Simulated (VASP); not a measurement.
The cell holds one AuAl$_{2}$ (fluorite) (110) slab, with vacuum along c, ions free to move until forces fall under 0.03 eV/Å, no reconstruction beyond this cell, dipole correction on.

```
Al2Au
1.0
    4.28255     0.00000     0.00000
    0.00000     6.05644     0.00000
    0.00000     0.00000    27.98876
Al Au
12 6
Direct
  0.50000   0.25440   0.30788
  0.00000   0.25018   0.38527
  0.00000   0.74982   0.38527
  0.50000   0.74560   0.30788
  0.50000   0.24990   0.46223
  0.00000   0.25010   0.53777
  0.00000   0.74990   0.53777
  0.50000   0.75010   0.46223
  0.50000   0.24982   0.61473
  0.00000   0.24560   0.69212
  0.00000   0.75440   0.69212
  0.50000   0.75018   0.61473
  0.00000   0.00000   0.30981
  0.50000   0.50000   0.38613
  0.00000   0.00000   0.46150
  0.50000   0.50000   0.53850
  0.00000   0.00000   0.61387
  0.50000   0.50000   0.69019
```

Computed with PBE GGA, VASP's PBE PAW potentials (set 64) (plane waves; VASP). Run with 400 eV cut-off, 7×5×1 Γ-centred mesh, first-order Methfessel-Paxton smearing of 0.10 eV, potentials Al Au.

Slab and bulk use different k-meshes, so the surface energy is good to a few per cent at best. Unless said otherwise, spin-orbit coupling is left out, though it shifts the bands of the heavy elements here.

Q: Predict its surface energy, work function, band gap (on the k-mesh).

A: 
```
Property                                                    Result
------------------------  ----------------------------------------
surface energy                                           1.13 J/m²
work function                                              4.53 eV
band gap (on the k-mesh)  none (metal, semimetal or under 0.01 eV)
```

The cell is a thin slab with vacuum, built from AuAl2 (fluorite): (110) face.
